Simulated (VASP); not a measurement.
Level of theory: r2SCAN meta-GGA, VASP's PBE PAW potentials (set 64) (plane waves; VASP 6.6.1). Each cell was relaxed at this level, without spin-orbit coupling.

Which of these comes out without a gap?
(A) CsBr, Pm-3m (221)
(B) LiBr, Fm-3m (225)
(C) CsI, Pm-3m (221)
(D) NbC, Fm-3m (225)

D, NbC, Fm-3m (225). The others have gaps of 4.49 eV (CsI, Pm-3m (221)), 5.99 eV (LiBr, Fm-3m (225)), 5.18 eV (CsBr, Pm-3m (221)).
